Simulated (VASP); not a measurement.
OSZICAR of a VASP run on SrTe (rock salt):

File OSZICAR:
```
       N       E                     dE             d eps       ncg     rms          rms(c)
DAV:   1    -0.175444191576E+04   -0.17544E+04   -0.62685E+03    72   0.956E+02
DAV:   2    -0.181686885876E+04   -0.62427E+02   -0.58657E+02    84   0.180E+02
DAV:   3    -0.182107493681E+04   -0.42061E+01   -0.41938E+01   116   0.408E+01
DAV:   4    -0.182115000361E+04   -0.75067E-01   -0.75019E-01    88   0.637E+00
DAV:   5    -0.919988222785E+01    0.18120E+04   -0.79643E+00    72   0.243E+01    0.169E+01
DAV:   6    -0.899788933709E+01    0.20199E+00   -0.91716E-01    88   0.606E+00    0.123E+01
DAV:   7    -0.897175740386E+01    0.26132E-01   -0.22431E-01    88   0.251E+00    0.851E+00
DAV:   8    -0.897240972358E+01   -0.65232E-03   -0.41160E-02   112   0.119E+00    0.559E+00
DAV:   9    -0.897358811055E+01   -0.11784E-02   -0.63131E-03   108   0.530E-01    0.336E+00
DAV:  10    -0.897460269940E+01   -0.10146E-02   -0.14628E-03   120   0.298E-01    0.200E+00
DAV:  11    -0.897531158404E+01   -0.70888E-03   -0.45415E-04   104   0.173E-01    0.115E+00
DAV:  12    -0.897573849605E+01   -0.42691E-03   -0.20876E-04   104   0.112E-01    0.668E-01
DAV:  13    -0.897597366272E+01   -0.23517E-03   -0.88520E-05    96   0.735E-02    0.386E-01
DAV:  14    -0.897609736856E+01   -0.12371E-03   -0.41977E-05    88   0.483E-02    0.227E-01
DAV:  15    -0.897616038561E+01   -0.63017E-04   -0.20311E-05    88   0.330E-02    0.132E-01
DAV:  16    -0.897619203310E+01   -0.31647E-04   -0.95516E-06    88   0.220E-02    0.776E-02
DAV:  17    -0.897620766837E+01   -0.15635E-04   -0.45422E-06    88   0.149E-02    0.458E-02
DAV:  18    -0.897621533848E+01   -0.76701E-05   -0.21128E-06    76   0.101E-02    0.274E-02
DAV:  19    -0.897621903246E+01   -0.36940E-05   -0.10311E-06    80   0.705E-03    0.164E-02
DAV:  20    -0.897622080899E+01   -0.17765E-05   -0.46597E-07    60   0.481E-03    0.100E-02
DAV:  21    -0.897622165452E+01   -0.84553E-06   -0.25020E-07    52   0.375E-03
   1 F= -.89762217E+01 E0= -.89762217E+01  d E =-.199114E-17
```

**Question.** Which electronic solver shows in the log?

**Answer.** It is blocked Davidson (ALGO = Normal, or the opening steps of other solvers). The INCAR had ALGO = Normal.

**Question.** Can the final energy be trusted as converged?

**Answer.** Self-consistency was reached. It stopped with EDIFF = 1E-6, NELM = 100 (HSE06 screened hybrid, plane waves, VASP's PBE PAW potentials (set 64)).

The compound is SrTe in the rock salt structure. The cell was not relaxed at this level. The k-mesh is coarse (spacing up to 0.82 per Å, 2π included), so the numbers may not be converged in it.
